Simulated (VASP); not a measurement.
Consider the following.

```
Ga2AsSb
1.0
    0.00000     2.94558     2.94558
    2.94558     0.00000     2.94558
   11.78391    11.78391    -0.00159
Ga Sb As
4 2 2
Direct
  0.02035   0.02035   0.98474
  0.00108   0.00108   0.24919
  0.98011   0.98011   0.51492
  0.99950   0.99950   0.75037
  0.25857   0.25857   0.05608
  0.23978   0.23978   0.32017
  0.24071   0.24071   0.56947
  0.25991   0.25991   0.80507
```

Method: PBEsol GGA, VASP's PBE PAW potentials (set 64) (plane waves; VASP 6.6.1). Run with 400 eV cut-off, 10×10×3 Γ-centred mesh, tetrahedra with Blöchl corrections, potentials Ga_d Sb As.

Unless said otherwise, spin-orbit coupling is left out, though it shifts the bands of the heavy elements here.

Question: Tabulate the total density of states (states/eV per cell) against energy (eV; zero at the valence-band maximum or, without a gap, the Fermi level).

Answer: 
| E (eV) | DOS (states/eV) |
|---|---|
| -9.96 | 2.46 |
| -9.75 | 2.99 |
| -9.65 | 2.39 |
| -9.45 | 3.03 |
| -9.24 | 1.67 |
| -9.14 | 0.00 |
| -8.93 | 0.00 |
| -8.73 | 0.00 |
| -8.63 | 0.00 |
| -8.42 | 0.00 |
| -8.22 | 0.00 |
| -8.11 | 0.00 |
| -7.91 | 0.00 |
| -7.70 | 0.00 |
| -7.60 | 0.00 |
| -7.40 | 0.00 |
| -7.19 | 0.00 |
| -7.09 | 0.06 |
| -6.88 | 6.95 |
| -6.68 | 6.63 |
| -6.58 | 5.94 |
| -6.37 | 4.77 |
| -6.27 | 3.65 |
| -6.07 | 2.51 |
| -5.86 | 2.25 |
| -5.76 | 2.20 |
| -5.55 | 1.67 |
| -5.35 | 1.43 |
| -5.25 | 1.34 |
| -5.04 | 1.19 |
| -4.84 | 0.93 |
| -4.74 | 0.80 |
| -4.53 | 0.73 |
| -4.33 | 0.71 |
| -4.22 | 0.73 |
| -4.02 | 2.65 |
| -3.81 | 5.92 |
| -3.71 | 5.27 |
| -3.51 | 4.14 |
| -3.30 | 4.94 |
| -3.20 | 4.98 |
| -3.00 | 6.55 |
| -2.79 | 5.99 |
| -2.69 | 5.56 |
| -2.48 | 6.63 |
| -2.28 | 5.73 |
| -2.18 | 5.92 |
| -1.97 | 5.73 |
| -1.77 | 5.12 |
| -1.67 | 4.62 |
| -1.46 | 4.51 |
| -1.25 | 3.61 |
| -1.15 | 2.80 |
| -0.95 | 2.10 |
| -0.74 | 1.65 |
| -0.64 | 1.35 |
| -0.44 | 0.72 |
| -0.23 | 0.40 |
| -0.13 | 0.56 |
| 0.08 | 0.02 |
| 0.18 | 0.07 |
| 0.38 | 0.23 |
| 0.59 | 0.54 |
| 0.69 | 0.77 |
| 0.89 | 1.83 |
| 1.10 | 3.13 |
| 1.20 | 3.55 |
| 1.41 | 5.18 |
| 1.61 | 5.79 |
| 1.71 | 5.62 |
| 1.92 | 6.59 |
| 2.12 | 4.76 |
| 2.23 | 4.23 |
| 2.43 | 3.72 |
| 2.63 | 4.12 |
| 2.74 | 5.16 |
| 2.94 | 2.80 |
| 3.15 | 4.20 |
| 3.25 | 4.41 |
| 3.45 | 3.81 |
Within 2 eV below the Fermi level the largest weight inside VASP's projection spheres is Sb p, then Ga p.

The structure was generated: Ga4As2Sb2 was put into an ordered model structure (R3m), which need not be its known phase. It was relaxed first.
